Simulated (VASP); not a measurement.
OSZICAR of a VASP run on C₃₅Si₃₆:

File OSZICAR:
```
       N       E                     dE             d eps       ncg     rms          rms(c)
DAV:   1     0.149118993099E+04    0.14912E+04   -0.12618E+05   356   0.122E+03
DAV:   2    -0.436423207847E+03   -0.19276E+04   -0.18304E+04   462   0.268E+02
DAV:   3    -0.601996213603E+03   -0.16557E+03   -0.16377E+03   424   0.788E+01
DAV:   4    -0.606507034784E+03   -0.45108E+01   -0.44928E+01   424   0.145E+01
DAV:   5    -0.606625406144E+03   -0.11837E+00   -0.11818E+00   424   0.235E+00    0.518E+01
RMM:   6    -0.538373652897E+03    0.68252E+02   -0.20165E+02   356   0.232E+01    0.240E+01
RMM:   7    -0.540202917116E+03   -0.18293E+01   -0.83773E+01   356   0.161E+01    0.115E+01
RMM:   8    -0.539184859440E+03    0.10181E+01   -0.10299E+01   356   0.639E+00    0.414E+00
RMM:   9    -0.538985262209E+03    0.19960E+00   -0.74830E-01   356   0.231E+00    0.130E+00
RMM:  10    -0.538931611791E+03    0.53650E-01   -0.32104E-01   371   0.943E-01    0.453E-01
RMM:  11    -0.538935599029E+03   -0.39872E-02   -0.45527E-02   367   0.408E-01    0.266E-01
RMM:  12    -0.538938384603E+03   -0.27856E-02   -0.18124E-02   368   0.240E-01    0.198E-01
RMM:  13    -0.538937609577E+03    0.77503E-03   -0.46180E-03   356   0.129E-01    0.416E-02
RMM:  14    -0.538937656289E+03   -0.46712E-04   -0.85203E-04   356   0.604E-02    0.279E-02
RMM:  15    -0.538937657652E+03   -0.13634E-05   -0.16182E-04   366   0.230E-02    0.219E-02
RMM:  16    -0.538937645973E+03    0.11679E-04   -0.48476E-05   290   0.124E-02    0.736E-03
RMM:  17    -0.538937645239E+03    0.73357E-06   -0.13118E-05   218   0.720E-03
   1 F= -.53893765E+03 E0= -.53893765E+03  d E =-.538938E+03
       N       E                     dE             d eps       ncg     rms          rms(c)
DAV:   1    -0.539574165806E+03   -0.63652E+00   -0.21794E+02   368   0.366E+01    0.488E+00
RMM:   2    -0.539550778396E+03    0.23387E-01   -0.52613E+00   356   0.531E+00    0.207E+00
RMM:   3    -0.539482905308E+03    0.67873E-01   -0.11316E+00   356   0.222E+00    0.111E+00
RMM:   4    -0.539490904995E+03   -0.79997E-02   -0.24682E-01   371   0.951E-01    0.576E-01
RMM:   5    -0.539491767781E+03   -0.86279E-03   -0.34740E-02   361   0.421E-01    0.210E-01
RMM:   6    -0.539492576216E+03   -0.80844E-03   -0.90916E-03   373   0.200E-01    0.970E-02
RMM:   7    -0.539492663712E+03   -0.87496E-04   -0.20740E-03   369   0.940E-02    0.349E-02
RMM:   8    -0.539492677275E+03   -0.13563E-04   -0.39085E-04   373   0.427E-02    0.178E-02
RMM:   9    -0.539492681403E+03   -0.41273E-05   -0.11976E-04   356   0.225E-02    0.801E-03
RMM:  10    -0.539492681720E+03   -0.31742E-06   -0.24053E-05   236   0.108E-02
   2 F= -.53949268E+03 E0= -.53949268E+03  d E =-.555036E+00
       N       E                     dE             d eps       ncg     rms          rms(c)
DAV:   1    -0.539929912904E+03   -0.43723E+00   -0.34474E+01   400   0.146E+01    0.178E+00
RMM:   2    -0.539914980634E+03    0.14932E-01   -0.77913E-01   356   0.202E+00    0.810E-01
RMM:   3    -0.539905004372E+03    0.99763E-02   -0.18921E-01   356   0.866E-01    0.414E-01
RMM:   4    -0.539906606950E+03   -0.16026E-02   -0.35880E-02   376   0.366E-01    0.227E-01
RMM:   5    -0.539906616785E+03   -0.98342E-05   -0.58587E-03   357   0.168E-01    0.596E-02
RMM:   6    -0.539906723835E+03   -0.10705E-03   -0.13401E-03   368   0.785E-02    0.369E-02
RMM:   7    -0.539906732957E+03   -0.91215E-05   -0.36686E-04   367   0.383E-02    0.132E-02
RMM:   8    -0.539906734347E+03   -0.13907E-05   -0.64772E-05   312   0.170E-02
   3 F= -.53990673E+03 E0= -.53990673E+03  d E =-.969089E+00
       N       E                     dE             d eps       ncg     rms          rms(c)
DAV:   1    -0.540028422247E+03   -0.12169E+00   -0.12295E+01   384   0.874E+00    0.105E+00
RMM:   2    -0.540036832141E+03   -0.84099E-02   -0.30474E-01   356   0.130E+00    0.503E-01
RMM:   3    -0.540033128668E+03    0.37035E-02   -0.59536E-02   357   0.531E-01    0.241E-01
RMM:   4    -0.540033454815E+03   -0.32615E-03   -0.13732E-02   359   0.235E-01    0.103E-01
RMM:   5    -0.540033637358E+03   -0.18254E-03   -0.25384E-03   379   0.103E-01    0.453E-02
RMM:   6    -0.540033664208E+03   -0.26849E-04   -0.37530E-04   359   0.443E-02    0.138E-02
RMM:   7    -0.540033670657E+03   -0.64493E-05   -0.97544E-05   359   0.207E-02
   4 F= -.54003367E+03 E0= -.54003367E+03  d E =-.126936E+00
       N       E                     dE             d eps       ncg     rms          rms(c)
DAV:   1    -0.540033783005E+03   -0.11880E-03   -0.11445E-02   408   0.268E-01    0.316E-02
RMM:   2    -0.540033790067E+03   -0.70623E-05   -0.28124E-04   356   0.390E-02    0.152E-02
RMM:   3    -0.540033786588E+03    0.34792E-05   -0.52814E-05   323   0.156E-02    0.781E-03
RMM:   4    -0.540033786375E+03    0.21269E-06   -0.10985E-05   216   0.668E-03
   5 F= -.54003379E+03 E0= -.54003379E+03  d E =-.127052E+00
       N       E                     dE             d eps       ncg     rms          rms(c)
DAV:   1    -0.540066119384E+03   -0.32333E-01   -0.26854E+00   384   0.403E+00    0.485E-01
RMM:   2    -0.540069608446E+03   -0.34891E-02   -0.73832E-02   356   0.634E-01    0.238E-01
RMM:   3    -0.540069439626E+03    0.16882E-03   -0.12973E-02   358   0.256E-01    0.127E-01
RMM:   4    -0.540069525104E+03   -0.85479E-04   -0.28083E-03   367   0.110E-01    0.519E-02
RMM:   5    -0.540069561866E+03   -0.36761E-04   -0.45491E-04   370   0.473E-02    0.188E-02
RMM:   6    -0.540069571205E+03   -0.93397E-05   -0.94949E-05   345   0.214E-02
   6 F= -.54006957E+03 E0= -.54006957E+03  d E =-.357848E-01
       N       E                     dE             d eps       ncg     rms          rms(c)
DAV:   1    -0.540069600034E+03   -0.38169E-04   -0.21718E-03   424   0.115E-01    0.148E-02
RMM:   2    -0.540069604438E+03   -0.44039E-05   -0.65958E-05   328   0.191E-02    0.763E-03
RMM:   3    -0.540069604869E+03   -0.43095E-06   -0.12044E-05   215   0.790E-03    0.448E-03
RMM:   4    -0.540069605069E+03   -0.19999E-06   -0.22546E-06   208   0.327E-03
   7 F= -.54006961E+03 E0= -.54006961E+03  d E =-.358187E-01
       N       E                     dE             d eps       ncg     rms          rms(c)
DAV:   1    -0.540078116365E+03   -0.85115E-02   -0.10464E+00   384   0.254E+00    0.290E-01
RMM:   2    -0.540078756717E+03   -0.64035E-03   -0.21231E-02   356   0.344E-01    0.130E-01
RMM:   3    -0.540078591792E+03    0.16493E-03   -0.38671E-03   357   0.139E-01    0.659E-02
RMM:   4    -0.540078611404E+03   -0.19612E-04   -0.85849E-04   365   0.599E-02    0.285E-02
RMM:   5    -0.540078623583E+03   -0.12179E-04   -0.13828E-04   368   0.252E-02    0.124E-02
RMM:   6    -0.540078626188E+03   -0.26043E-05   -0.26176E-05   231   0.114E-02
   8 F= -.54007863E+03 E0= -.54007863E+03  d E =-.902112E-02
       N       E                     dE             d eps       ncg     rms          rms(c)
DAV:   1    -0.540078686599E+03   -0.63015E-04   -0.86091E-03   416   0.230E-01    0.264E-02
RMM:   2    -0.540078693788E+03   -0.71897E-05   -0.18346E-04   356   0.319E-02    0.120E-02
RMM:   3    -0.540078693051E+03    0.73769E-06   -0.33540E-05   255   0.129E-02    0.643E-03
RMM:   4    -0.540078693235E+03   -0.18442E-06   -0.62971E-06   212   0.532E-03
   9 F= -.54007869E+03 E0= -.54007869E+03  d E =-.908817E-02
       N       E                     dE             d eps       ncg     rms          rms(c)
DAV:   1    -0.540081342660E+03   -0.26496E-02   -0.38477E-01   368   0.157E+00    0.168E-01
RMM:   2    -0.540081558105E+03   -0.21545E-03   -0.71664E-03   356   0.200E-01    0.761E-02
RMM:   3    -0.540081508894E+03    0.49212E-04   -0.13370E-03   358   0.802E-02    0.390E-02
RMM:   4    -0.540081515155E+03   -0.62613E-05   -0.32133E-04   367   0.351E-02    0.160E-02
RMM:   5    -0.540081519235E+03   -0.40794E-05   -0.47776E-05   275   0.146E-02
  10 F= -.54008152E+03 E0= -.54008152E+03  d E =-.282600E-02
       N       E                     dE             d eps       ncg     rms          rms(c)
DAV:   1    -0.540081530544E+03   -0.15388E-04   -0.14176E-03   424   0.948E-02    0.107E-02
RMM:   2    -0.540081531862E+03   -0.13188E-05   -0.31639E-05   242   0.132E-02    0.485E-03
RMM:   3    -0.540081531994E+03   -0.13148E-06   -0.61441E-06   201   0.541E-03    0.272E-03
RMM:   4    -0.540081532077E+03   -0.82677E-07   -0.12737E-06   176   0.239E-03
  11 F= -.54008153E+03 E0= -.54008153E+03  d E =-.283884E-02
       N       E                     dE             d eps       ncg     rms          rms(c)
DAV:   1    -0.540082522101E+03   -0.99011E-03   -0.13578E-01   360   0.932E-01    0.960E-02
RMM:   2    -0.540082566926E+03   -0.44825E-04   -0.22469E-03   356   0.111E-01    0.436E-02
RMM:   3    -0.540082549664E+03    0.17262E-04   -0.48675E-04   359   0.465E-02    0.216E-02
RMM:   4    -0.540082555261E+03   -0.55968E-05   -0.10976E-04   367   0.202E-02    0.102E-02
RMM:   5    -0.540082556343E+03   -0.10821E-05   -0.14487E-05   220   0.840E-03
  12 F= -.54008256E+03 E0= -.54008256E+03  d E =-.102427E-02
```

Q: Which electronic solver shows in the log?

A: It is blocked Davidson (ALGO = Normal, or the opening steps of other solvers) and then RMM-DIIS (ALGO = Fast or VeryFast). The INCAR had ALGO = Fast.

Q: Can the final energy be trusted as converged?

A: The calculation finished and met its thresholds. It stopped with EDIFF = 1E-5, NELM = 100, NSW = 60 and EDIFFG = -0.03 after 12 ionic steps (PBE GGA, plane waves, VASP's PBE PAW potentials (set 64)).  The cell is charged, with a uniform compensating background. The supercell is sampled at Γ alone, which is coarse: total energies, pressure and levels can be off, energies of defects by several tenths of an eV.

The cell is a supercell with a defect, built from SiC (4h): vac_C, charge +2. The run is not spin-polarised, so no state with unpaired spins was tried.
